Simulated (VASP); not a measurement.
Input:

```xyz
16
Lattice="5.6098 0.0000 0.0000 0.0000 5.6098 0.0000 0.0000 0.0000 20.1170" Properties=species:S:1:pos:R:3 pbc="T T T"
Pt     1.4024     1.4024     7.1492
Pt     4.2073     1.4024     7.1492
Pt     1.4024     4.2073     7.1492
Pt     4.2073     4.2073     7.1492
Pt     0.0000     0.0000     9.0783
Pt     2.8049     0.0000     9.0783
Pt     0.0000     2.8049     9.0783
Pt     2.8049     2.8049     9.0783
Pt     1.4024     1.4024    11.0387
Pt     4.2073     1.4024    11.0387
Pt     1.4024     4.2073    11.0387
Pt     4.2073     4.2073    11.0387
Pt     0.0000     0.0000    12.9677
Pt     2.8049     0.0000    12.9677
Pt     0.0000     2.8049    12.9677
Pt     2.8049     2.8049    12.9677
```

Method: PBE GGA, VASP's PBE PAW potentials (set 64) (plane waves; VASP 6.6.1). Run with PREC = Normal, 400 eV cut-off, 5×5×1 Γ-centred mesh, first-order Methfessel-Paxton smearing of 0.10 eV, potentials Pt.

Unless said otherwise, spin-orbit coupling is left out, though it shifts the bands of the heavy elements here.

Estimate the energy per atom (σ→0), band gap (on the k-mesh) with the smallest direct gap where there is one.

```yaml
band gap (on the k-mesh): none (metal, semimetal or under 0.01 eV)
energy per atom (σ→0): -5.651 eV/atom
```

Only differences to runs with the same potentials and settings are physical.

The cell is a thin slab with vacuum, built from Pt (fcc): (100) face.
